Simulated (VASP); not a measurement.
These are optB86b-vdW, VASP's PBE PAW potentials (set 64) (plane waves; VASP 6.6.1) values and carry that method's errors.

VASP input:

File POSCAR:
```
Na
1
   -2.0881069947     2.0881069947     2.0881069947
    2.0881069947    -2.0881069947     2.0881069947
    2.0881069947     2.0881069947    -2.0881069947
Na
1
Direct
  0.0000000000   0.0000000000   0.0000000000
```

### KPOINTS
```
k-points along high-symmetry lines
15
Line-mode
Reciprocal
  0.000000   0.000000   0.000000 ! GAMMA
  0.500000  -0.500000   0.500000 ! H

  0.500000  -0.500000   0.500000 ! H
  0.000000  -0.000000   0.500000 ! N

  0.000000  -0.000000   0.500000 ! N
  0.000000   0.000000   0.000000 ! GAMMA

  0.000000   0.000000   0.000000 ! GAMMA
  0.250000   0.250000   0.250000 ! P

  0.250000   0.250000   0.250000 ! P
  0.500000  -0.500000   0.500000 ! H

  0.250000   0.250000   0.250000 ! P
  0.000000  -0.000000   0.500000 ! N
```

**INCAR**
```
SYSTEM = Na
PREC = Accurate
ENCUT = 520
EDIFF = 1E-7
NELM = 100
ALGO = Normal
LREAL = .FALSE.
LASPH = .TRUE.
ISMEAR = 0
SIGMA = 0.05
GGA = MK
PARAM1 = 0.1234
PARAM2 = 1.0
LUSE_VDW = .TRUE.
AGGAC = 0.0
LWAVE = .FALSE.
LCHARG = .FALSE.
LORBIT = 11
ICHARG = 11
```

POTCAR, in this order: Na_pv (PBE.64 set). Program: vasp_std. Read from the step before: CHGCAR.

The resulting files:

**OSZICAR**
```
       N       E                     dE             d eps       ncg     rms          rms(c)
DAV:   1     0.226670278310E+02    0.22667E+02   -0.39455E+03  1260   0.831E+02
DAV:   2     0.115582159933E+01   -0.21511E+02   -0.21480E+02  1316   0.139E+02
DAV:   3     0.755291114518E+00   -0.40053E+00   -0.40053E+00  1673   0.269E+01
DAV:   4     0.752366852469E+00   -0.29243E-02   -0.29243E-02  1568   0.202E+00
DAV:   5     0.752321539833E+00   -0.45313E-04   -0.45313E-04  1638   0.215E-01
DAV:   6     0.752320496459E+00   -0.10434E-05   -0.10434E-05  1547   0.289E-02
DAV:   7     0.752320467420E+00   -0.29039E-07   -0.29071E-07  1526   0.441E-03
   1 F= 0.75232047E+00 E0= 0.75265163E+00  d E =-.662334E-03
```

### OUTCAR
```
 val. band max:        1.2907777025   @ k =   0.0714   0.0714   0.4286

 cond. band min:       1.3111496696   @ k =   0.1071  -0.1071   0.5000



 k-point     1 :       0.0000    0.0000    0.0000
  band No.  band energies     occupation
      1     -24.6116      2.00000
      2     -24.6116      2.00000
      3     -24.6116      2.00000
      4      -2.9433      2.00000
      5      12.2465      0.00000
      6      12.2465      0.00000
      7      12.2465      0.00000

 k-point     2 :       0.0357   -0.0357    0.0357
  band No.  band energies     occupation
      1     -24.6122      2.00000
      2     -24.6119      2.00000
      3     -24.6119      2.00000
      4      -2.8978      2.00000
      5      11.7231      0.00000
      6      11.7231      0.00000
      7      12.2906      0.00000

 k-point     3 :       0.0714   -0.0714    0.0714
  band No.  band energies     occupation
      1     -24.6140      2.00000
      2     -24.6129      2.00000
      3     -24.6129      2.00000
      4      -2.7614      2.00000
      5      10.8500      0.00000
      6      10.8500      0.00000
      7      11.2208      0.00000

 k-point     4 :       0.1071   -0.1071    0.1071
  band No.  band energies     occupation
      1     -24.6168      2.00000
      2     -24.6144      2.00000
      3     -24.6144      2.00000
      4      -2.5350      2.00000
      5       9.9820      0.00000
      6       9.9820      0.00000
      7      10.2181      0.00000

 k-point     5 :       0.1429   -0.1429    0.1429
  band No.  band energies     occupation
      1     -24.6203      2.00000
      2     -24.6165      2.00000
      3     -24.6164      2.00000
      4      -2.2197      2.00000
      5       9.1741      0.00000
      6       9.1741      0.00000
      7       9.3003      0.00000

 k-point     6 :       0.1786   -0.1786    0.1786
  band No.  band energies     occupation
      1     -24.6240      2.00000
      2     -24.6189      2.00000
...
```

The density is held fixed in this step, so its total energy and stress have no physical meaning. The occupations and the two band edges come from filling levels along the k-point path only, so they don't give the true Fermi level, and the small distance between the edges is no gap: bcc Na is a metal.

The compound is Na in the bcc structure. It was relaxed first, which changed the volume by -6 %.
